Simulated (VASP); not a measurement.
OSZICAR of a VASP run on BP (relaxed from the zinc blende structure, space group F-43m):

OSZICAR:
```
       N       E                     dE             d eps       ncg     rms          rms(c)
DAV:   1     0.128043678117E+02    0.12804E+02   -0.47466E+03   752   0.106E+03
DAV:   2    -0.142228566387E+02   -0.27027E+02   -0.26298E+02  1128   0.126E+02
DAV:   3    -0.145109640304E+02   -0.28811E+00   -0.28811E+00   936   0.170E+01
DAV:   4    -0.145114094628E+02   -0.44543E-03   -0.44543E-03  1176   0.673E-01
DAV:   5    -0.145114098150E+02   -0.35222E-06   -0.35222E-06   944   0.142E-02    0.822E+00
DAV:   6    -0.136991794768E+02    0.81223E+00   -0.19135E+00   848   0.789E+00    0.441E+00
DAV:   7    -0.135615668104E+02    0.13761E+00   -0.40834E-01  1152   0.388E+00    0.133E+00
DAV:   8    -0.135511280730E+02    0.10439E-01   -0.30923E-02   816   0.125E+00    0.226E-01
DAV:   9    -0.135512439597E+02   -0.11589E-03   -0.47484E-04  1080   0.214E-01    0.131E-01
DAV:  10    -0.135512899283E+02   -0.45969E-04   -0.11040E-04   808   0.788E-02    0.204E-02
DAV:  11    -0.135512938033E+02   -0.38750E-05   -0.40030E-06  1112   0.183E-02    0.287E-02
DAV:  12    -0.135512940879E+02   -0.28465E-06   -0.12051E-06   440   0.704E-03
   1 F= -.10935887E+02 E0= -.10935887E+02  d E =-.109359E+02
```

Question: Which electronic solver shows in the log?

Answer: It is blocked Davidson (ALGO = Normal, or the opening steps of other solvers). The INCAR had ALGO = Normal.

Question: Can the final energy be trusted as converged?

Answer: The run converged. It stopped with EDIFF = 1E-6, NELM = 100, NSW = 40 and EDIFFG = -0.02 after 1 ionic step (PBEsol GGA, plane waves, VASP's PBE PAW potentials (set 64)).

The structure was generated: BP was put into the zinc blende type (F-43m), which is also its known phase. This run, like the relaxation before it, was under an external pressure of 20 GPa (PSTRESS = 200). The F in the last line is therefore the enthalpy, with the pressure-volume term added; the energy itself is that of the last DAV line, -13.551 eV.
